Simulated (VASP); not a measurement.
# Si (P6_3/mmc) in VASP: notebook, part 2 of 2

VASP 6.6.1. Earlier steps stand in the parts before.

### Step 4. Single point, LDA

This run uses another cell than the first one, of 13.79 Å³/atom.

Contents of INCAR:

```
SYSTEM = Si
  PREC = Accurate
  ENCUT = 520
  EDIFF = 1E-6
  ISMEAR = -1
  SIGMA = 0.1
  LREAL = .False.
  LASPH = .True.
  NELM = 60
  ALGO = Normal
  ISIF = 2
  LWAVE = .False.
  LCHARG = .False.
  GGA = CA
  NBANDS = 11
```

Contents of KPOINTS:

```
Automatic mesh
0
Gamma
  15 15 8
  0 0 0
```

Contents of POSCAR:

```
Si
1.0
    2.6547784576      0.0000000000      0.0000000000
   -1.3273892288      2.2991055857      0.0000000000
    0.0000000000      0.0000000000      4.5198932311
Si
2
Direct
    0.3333333333      0.6666666667      0.2500000000
    0.6666666667      0.3333333333      0.7500000000
```

The run is started by

```
$ cat potpaw_LDA.64/Si/POTCAR > POTCAR
$ mpirun -np 1 vasp_std > vasp.out
```

Run time: 24 s. Hardware: 1 thread of Intel Xeon Platinum 8375C at 2.90GHz (Ice Lake), shared host; peak memory 0.14 GiB.

The run converged. Its results:

* Free energy: -11.0974 eV
* Pressure: 0.1 GPa
* Band gap on the k mesh: zero (bands 4 and 5 overlap by 12.85 eV)

Levels at points of the mesh, in eV from the Fermi level:
| k point | band 1 | band 2 | band 3 | band 4 | band 5 | band 6 | band 7 | band 8 | band 9 |
| --- | --- | --- | --- | --- | --- | --- | --- | --- | --- |
| (0.00, 0.00, 0.00) | -14.86 | -8.35 | -7.40 | 9.11 | 9.11 | 10.38 | 10.38 | 10.57 | 10.93 |
| (0.00, 0.00, 0.50) | -13.10 | -13.10 | 0.50 | 0.50 | 10.44 | 10.44 | 10.44 | 10.44 | 12.13 |

### Step 5. Relaxation of shape and atoms at fixed volume, LDA

This run uses another cell than the first one, of 6.21 Å³/atom.

Contents of INCAR:

```
PREC = Accurate
ENCUT = 600
EDIFF = 1E-6
ISMEAR = -1
SIGMA = 0.1
LREAL = F
LASPH = T
NELM = 100
ALGO = Normal
ISIF = 4
LWAVE = F
LCHARG = F
GGA = CA
IBRION = 2
NSW = 50
EDIFFG = -0.005
```

Contents of KPOINTS:

```
regular mesh
0
Gamma
  15 15 8
```

Contents of POSCAR:

```
Si
1.0
    2.0343817730      0.0000000000      0.0000000000
   -1.0171908865      1.7618262964      0.0000000000
    0.0000000000      0.0000000000      3.4636368164
Si
2
Direct
    0.3333333333      0.6666666667      0.2500000000
    0.6666666667      0.3333333333      0.7500000000
```

Potentials or basis: VASP PAW LDA potentials, release 64 (Si).

The run is started by

```
$ cat potpaw_LDA.64/Si/POTCAR > POTCAR
$ mpirun -np 1 vasp_std > vasp.out
```

OUTCAR:

```text
PREC = Accurate
   ENCUT = 600
   EDIFF = 1E-6
   ISMEAR = -1
   LREAL = F
   LASPH = T
   NELM = 100
   ISIF = 4
   GGA = CA
   IBRION = 2
   NSW = 50
   EDIFFG = -0.005

 ion  position               nearest neighbor table
   1  0.333  0.667  0.250-   2 2.09   2 2.09   2 2.09   2 2.09   2 2.09   2 2.09   2 2.92   2 2.92
                             2 2.92   2 2.92   2 2.92   2 2.92
   2  0.667  0.333  0.750-   1 2.09   1 2.09   1 2.09   1 2.09   1 2.09   1 2.09   1 2.92   1 2.92
                             1 2.92   1 2.92   1 2.92   1 2.92

  LATTYP: Found a hexagonal cell.
 ALAT       =     2.0343817730
 C/A-ratio  =     1.7025500633

  Lattice vectors:

 A1 = (   2.0343817730,   0.0000000000,   0.0000000000)
 A2 = (  -1.0171908865,   1.7618262964,   0.0000000000)
 A3 = (   0.0000000000,   0.0000000000,   3.4636368164)

Analysis of symmetry for initial positions (statically):
=====================================================================
 Subroutine PRICEL returns:
 Original cell was already a primitive cell.

 Routine SETGRP: Setting up the symmetry group for a
 hexagonal supercell.

 Subroutine GETGRP returns: Found 24 space group operations
 (whereof 12 operations were pure point group operations)
 out of a pool of 24 trial point group operations.

The static configuration has the point symmetry D_3d.
 The point group associated with its full space group is D_6h.

Analysis of symmetry for dynamics (positions and initial velocities):
=====================================================================
 Subroutine PRICEL returns:
 Original cell was already a primitive cell.

 Routine SETGRP: Setting up the symmetry group for a
 hexagonal supercell.

 Subroutine GETGRP returns: Found 24 space group operations
 (whereof 12 operations were pure point group operations)
 out of a pool of 24 trial point group operations.

The dynamic configuration has the point symmetry D_3d.
 The point group associated with its full space group is D_6h.

 Subroutine INISYM returns: Found 24 space group operations
 (whereof 12 operations are pure point group operations),
 and found     1 'primitive' translations

----------------------------------------------------------------------------------------

                                     Primitive cell

  volume of cell :      12.4145

  direct lattice vectors                    reciprocal lattice vectors
     2.034381773  0.000000000  0.000000000     0.491549823  0.283796423  0.000000000
    -1.017190886  1.761826296  0.000000000     0.000000000  0.567592845  0.000000000
     0.000000000  0.000000000  3.463636816     0.000000000  0.000000000  0.288713873

  length of vectors
     2.034381773  2.034381773  3.463636816     0.567592845  0.567592845  0.288713873

  position of ions in fractional coordinates (direct lattice)
     0.333333333  0.666666667  0.250000000
     0.666666667  0.333333333  0.750000000

  ion indices of the primitive-cell ions
   primitive index   ion index
                 1           1
                 2           2

----------------------------------------------------------------------------------------

 KPOINTS: regular mesh

Automatic generation of k-mesh.
 Grid dimensions read from file:
[... 47 lines left out ...]
   k-points           NKPTS =    135   k-points in BZ     NKDIM =    135   number of bands    NBANDS=      8
   number of dos      NEDOS =    301   number of ions     NIONS =      2
   total plane-waves  NPLWV =   7168
   dimension x,y,z NGX =    16 NGY =   16 NGZ =   28
   dimension x,y,z NGXF=    32 NGYF=   32 NGZF=   56
   ions per type =               2
   NGX,Y,Z   is equivalent  to a cutoff of  13.07, 13.07, 13.44 a.u.
   NGXF,Y,Z  is equivalent  to a cutoff of  26.15, 26.15, 26.88 a.u.
 SYSTEM =  unknown system
   PREC   = accura    normal or accurate (medium, high low for compatibility)
   ISTART =      0    job   : 0-new  1-cont  2-samecut
   ICHARG =      2    charge: 1-file 2-atom 10-const
   ISPIN  =      1    spin polarized calculation?
   LNONCOLLINEAR =      F non collinear calculations
   LSORBIT =      F    spin-orbit coupling
   LASPH  =      T    aspherical Exc in radial PAW
   ENCUT  =  600.0 eV  44.10 Ry    6.64 a.u.   4.06  4.06  6.92*2*pi/ulx,y,z
   NELM   =    100;   NELMIN=  2; NELMDL= -5     # of ELM steps
   EDIFF  = 0.1E-05   stopping-criterion for ELM
   LREAL  =      F    real-space projection
   EDIFFG = -.5E-02   stopping-criterion for IOM
   NSW    =     50    number of steps for IOM
   IBRION =      2    ionic relax: 0-MD 1-quasi-New 2-CG
   NFREE  =      1    steps in history (QN), initial steepest desc. (CG)
   ISIF   =      4    stress and relaxation
   ISYM   =      2    0-nonsym 1-usesym 2-fastsym
   POTIM  = 0.5000    time-step for ionic-motion
   TEBEG  =    0.0;   TEEND  =   0.0 temperature during run
   PSTRESS=    0.0 pullay stress
   NELECT =       8.0000    total number of electrons
   NUPDOWN=      -1.0000    fix difference up-down
   EMIN   =  10.00;   EMAX   =-10.00  energy-range for DOS
   EFERMI =   0.00;   METHOD = LEGACY
   ISMEAR =    -1;   SIGMA  =   0.10  broadening in eV -4-tet -1-fermi 0-gaus
   EFERMI_NEDOS =   21; number of points for ismear=-14 and -15
   IALGO  =     38    algorithm
   IMIX   =      4    mixing-type and parameters
     AMIX     =   0.40;   BMIX     =  1.00
     AMIX_MAG =   1.60;   BMIX_MAG =  1.00
  volume/ion in A,a.u.               =       6.21        41.89
  Fermi-wavevector in a.u.,A,eV,Ry     =   1.414042  2.672151 27.205036  1.999514
  Thomas-Fermi vector in A             =   2.535625
   LORBIT       =      0    0 simple, 1 ext, 2 COOP (PROOUT), +10 PAW based schemes
   GGA     = CA    functional components
   LHFCALC =     F    Hartree Fock is set to
   AEXX    =    0.0000 exact exchange contribution
   IVDW    =     0    specifies the selected vdW correction
   LEPSILON=     F    determine dielectric tensor
   LRPA    =     F    only Hartree local field effects (RPA)
 conjugate gradient relaxation of ions
 non-spin polarized calculation
  energy-cutoff  :      600.00
  volume of cell :       12.41
 maximum number of plane-waves:       422
   NGX =  9   NGY =  9   NGZ = 13

--------------------------------------- Ionic step        1  -------------------------------------------

 number of electron       8.0000000 magnetization

 Free energy of the ion-electron system (eV)
  ---------------------------------------------------
  ext. energy  EPLUGINS =         0.00000000
  ---------------------------------------------------
  free energy    TOTEN  =        -0.59843806 eV

  energy without entropy =       -0.58058064  energy(sigma->0) =       -0.58950935

------------------------ aborting loop because EDIFF is reached ----------------------------------------

  FORCE on cell =-STRESS in cart. coord.  units (eV):
  Direction    XX          YY          ZZ          XY          YZ          ZX
  --------------------------------------------------------------------------------------
  -------------------------------------------------------------------------------------
  Total       35.8700947     35.8700947     32.6883581     -0.0000000      0.0000000      0.0000000
  in kB     4629.2988160   4629.2988159   4218.6723624     -0.0000000      0.0000000      0.0000000
  external PRESSURE =    4492.4233315 kB  Pullay stress =       0.0000000 kB
[... 167 lines left out ...]
--------------------------------------- Ionic step        6  -------------------------------------------

 number of electron       7.9999999 magnetization

 Free energy of the ion-electron system (eV)
  ---------------------------------------------------
  ext. energy  EPLUGINS =         0.00000000
  ---------------------------------------------------
  free energy    TOTEN  =        -0.62434037 eV

  energy without entropy =       -0.60391643  energy(sigma->0) =       -0.61412840

 E-fermi :  25.2974     XC(G=0): -15.0460

 val. band max:       25.2937154425   @ k =   0.4667   0.0667   0.1250
 cond. band min:      25.3216776085   @ k =   0.2667   0.2000   0.2500
 fundamental gap:      0.0279621659
 Fermi energy:        25.2973520073

 k-point     1 :       0.0000    0.0000    0.0000
  band No.  band energies     occupation
      1       1.4961      2.00000
      2      12.0770      2.00000
      3      14.3934      2.00000
      4      39.8408      0.00000
      5      39.8408      0.00000
      6      40.2612      0.00000
      7      41.7350      0.00000
      8      41.7350      0.00000
[... 243 lines left out ...]
 k-point    24 :       0.4000    0.2000    0.0000
  band No.  band energies     occupation
      1      12.8680      2.00000
      2      13.7180      2.00000
      3      20.2967      2.00000
      4      23.1487      2.00000
      5      23.2453      2.00000
      6      25.2113      1.40545
      7      31.3358      0.00000
      8      32.3089      0.00000

 [... further k-points ...]
[... 5 lines left out ...]
  --------------------------------------------------------------------------------------
  -------------------------------------------------------------------------------------
  Total       34.5985258     34.5985258     34.5837030      0.0000000     -0.0000000      0.0000000
  in kB     4465.1935240   4465.1935233   4463.2805300      0.0000000     -0.0000000      0.0000000
  external PRESSURE =    4464.5558591 kB  Pullay stress =       0.0000000 kB
[... 17 lines left out ...]
  FREE ENERGIE OF THE ION-ELECTRON SYSTEM (eV)
  ---------------------------------------------------
  free  energy   TOTEN  =        -0.6243403672 eV

  energy  without entropy=       -0.6039164311  energy(sigma->0) =       -0.61412840

 reached required accuracy - stopping structural energy minimisation
```

CONTCAR:

```text
Si
   1.00000000000000
     2.0512082056489098    0.0000000000000000    0.0000000000000000
    -1.0256041028244549    1.7763984143950571   -0.0000000000000000
    -0.0000000000000000    0.0000000000000000    3.4070442113054464
  Si
     2
Direct
     0.3333333332999970    0.6666666667000030    0.2500000000000000
     0.6666666667000030    0.3333333332999970    0.7500000000000000

  0.00000000E+00  0.00000000E+00  0.00000000E+00
  0.00000000E+00  0.00000000E+00  0.00000000E+00
```

Run time: 17 s. Hardware: 1 thread of Intel Xeon Platinum 8375C at 2.90GHz (Ice Lake), shared host; peak memory 0.12 GiB.

What came out:

* Free energy: -0.6243 eV
* Energy gained by relaxing: 13.0 meV/atom
* Ionic steps: 6
* Pressure after relaxing: 446.5 GPa
* Band gap on the k mesh: zero (bands 4 and 5 overlap by 17.78 eV)

Step by step:
```csv
step,energy change (eV),largest force (eV/Å),pressure (GPa),volume (Å³)
1,0.0000,0.0000,449.24,12.41
2,0.0737,0.0000,444.53,12.41
3,-0.0259,0.0000,446.41,12.41
4,-0.0259,0.0000,446.46,12.41
5,-0.0259,0.0000,446.46,12.41
6,-0.0259,0.0000,446.46,12.41
```

Final structure:
```cif
data_structure
_symmetry_space_group_name_H-M 'P 1'
_symmetry_Int_Tables_number 1
_cell_length_a 2.0512
_cell_length_b 2.0512
_cell_length_c 3.4070
_cell_angle_alpha 90.000
_cell_angle_beta 90.000
_cell_angle_gamma 120.000
_cell_volume 12.41
loop_
_atom_site_label
_atom_site_type_symbol
_atom_site_fract_x
_atom_site_fract_y
_atom_site_fract_z
_atom_site_occupancy
Si1 Si 0.33333 0.66667 0.25000 1
Si2 Si 0.66667 0.33333 0.75000 1
```

### Step 6. Relaxation of shape and atoms at fixed volume, LDA

This run uses another cell than the first one, of 7.17 Å³/atom.

Contents of INCAR:

```
  PREC = Accurate
  ENCUT = 600
  EDIFF = 1E-7
  ISMEAR = -1
  SIGMA = 0.1
  LREAL = F
  LASPH = T
  NELM = 80
  ALGO = Normal
  ISIF = 4
  LWAVE = F
  LCHARG = F
  IBRION = 2
  NSW = 50
  EDIFFG = -0.005
```

KPOINTS is that of step 5.

Contents of POSCAR:

```
Si
1.0
    2.1348272256      0.0000000000      0.0000000000
   -1.0674136128      1.8488146100      0.0000000000
    0.0000000000      0.0000000000      3.6346502281
Si
2
Direct
    0.3333333333      0.6666666667      0.2500000000
    0.6666666667      0.3333333333      0.7500000000
```

Potentials or basis: VASP PAW LDA potentials, release 64 (Si).

The run is started by

```
$ cat potpaw_LDA.64/Si/POTCAR > POTCAR
$ mpirun -np 1 vasp_std > vasp.out
```

Wall time 32 s (1 thread of Intel Xeon Platinum 8375C at 2.90GHz (Ice Lake), shared host); peak memory 0.12 GiB.

The run converged. Its results:

```yaml
Free_energy: -4.8563 eV
Energy_gained_by_relaxing: 3.3 meV/atom
Ionic_steps: 3
Pressure_after_relaxing: 271.3 GPa
Band_gap_on_the_k_mesh: zero (bands 4 and 5 overlap by 17.22 eV)
```

Step by step:
| step | energy change (eV) | largest force (eV/Å) | pressure (GPa) | volume (Å³) |
| --- | --- | --- | --- | --- |
| 1 | 0.0000 | 0.0000 | 272.10 | 14.35 |
| 2 | 0.0093 | 0.0000 | 270.59 | 14.35 |
| 3 | -0.0065 | 0.0000 | 271.34 | 14.35 |

Final structure:
```
Si
1.0
     2.14449    0.00000    0.00000
    -1.07224    1.85718    0.00000
     0.00000    0.00000    3.60198
Si
2
Cartesian
  0.0000 1.2381 0.9005
  1.0722 0.6191 2.7015
```

Levels at points of the mesh, in eV from the Fermi level:
```tsv
k point	band 1	band 2	band 3	band 4	band 5	band 6	band 7	band 8
(0.00, 0.00, 0.00)	-21.95	-12.15	-10.45	13.94	13.97	13.97	15.25	15.25
(0.00, 0.00, 0.50)	-19.23	-19.23	1.10	1.10	14.99	14.99	14.99	14.99
```

### Step 7. The runs side by side

| task | cell | cutoff (eV) | gap on the mesh (eV) | pressure (GPa) |
| --- | --- | --- | --- | --- |
| single point | a = 2.586, b = 2.586, c = 4.383 Å, angles 90.0, 90.0, 120.0°, 2 atoms | 520 | none | 9.7 |
| single point | a = 2.655, b = 2.655, c = 4.520 Å, angles 90.0, 90.0, 120.0°, 2 atoms | 520 | none | 0.1 |
| relaxation of shape and atoms at fixed volume | relaxed from a = 2.034, b = 2.034, c = 3.464 Å, angles 90.0, 90.0, 120.0°, 2 atoms | 600 | none | 446.5 |
| relaxation of shape and atoms at fixed volume | relaxed from a = 2.135, b = 2.135, c = 3.635 Å, angles 90.0, 90.0, 120.0°, 2 atoms | 600 | none | 271.3 |

Alike in all rows: level LDA; potentials or basis VASP PAW LDA potentials, release 64 (Si); no spin polarisation; k mesh 15 × 15 × 8; smearing fermi-dirac 0.1 eV.

Caveats: the cell stands under pressure (at least some runs).

Total energies depend on the potentials used, so only differences within one code and one set of settings carry meaning.
